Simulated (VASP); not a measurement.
These are optB88-vdW, VASP's PBE PAW potentials (set 64) (plane waves; VASP 6.6.1) values and carry that method's errors.

The input files of a VASP run:

### INCAR
```
AGGAC = 0.0
ALGO = Normal
EDIFF = 1E-6
EDIFFG = -0.02
ENCUT = 520
GGA = BO
IBRION = 2
ISIF = 3
ISMEAR = 1
LASPH = .TRUE.
LCHARG = .FALSE.
LMAXMIX = 4
LREAL = .FALSE.
LUSE_VDW = .TRUE.
LWAVE = .FALSE.
NELM = 100
NSW = 60
PARAM1 = 0.1833333333
PARAM2 = 0.22
PREC = Accurate
SIGMA = 0.1
SYSTEM = TiS2
```

KPOINTS:
```
Automatic mesh
0
G
9 9 5
```

### POSCAR
```
TiS2
1
    1.7061735080    -2.9551795754     0.0000000000
    1.7061735080     2.9551795754    -0.0000000000
    0.0000000000    -0.0000000000     5.7002603102
Ti S
1 2
Direct
  0.0000000000   0.0000000000   0.0000000000
  0.3333330000   0.6666670000   0.2496430472
  0.6666670000   0.3333330000   0.7503569528
```

POTCAR, in this order: Ti_sv S (PBE.64 set). Program: vasp_std.

**Question.** Estimate the energy per atom (σ→0), band gap (on the k-mesh).

**Answer.** 
| Property | Result |
|---|---|
| energy per atom (σ→0) | -4.703 eV/atom |
| band gap (on the k-mesh) | none (metal, semimetal or under 0.01 eV) |

**OSZICAR**
```
...
DAV:   9    -0.141108845776E+02    0.57515E-01   -0.38324E-01  2040   0.508E+00    0.769E-01
DAV:  10    -0.141086972129E+02    0.21874E-02   -0.42556E-02  2088   0.167E+00    0.438E-01
DAV:  11    -0.141116182083E+02   -0.29210E-02   -0.30168E-02  2368   0.120E+00    0.414E-01
DAV:  12    -0.141088319953E+02    0.27862E-02   -0.19778E-02  2328   0.965E-01    0.473E-02
DAV:  13    -0.141088867134E+02   -0.54718E-04   -0.48861E-04  1960   0.182E-01    0.421E-02
DAV:  14    -0.141088599885E+02    0.26725E-04   -0.15949E-04  2264   0.976E-02    0.783E-03
DAV:  15    -0.141088604449E+02   -0.45641E-06   -0.39589E-06  1712   0.168E-02
   1 F= -.14108860E+02 E0= -.14108841E+02  d E =-.141089E+02
```

The compound is TiS2 in the 1T layered structure. It was relaxed first. The start is the result of an earlier pass.
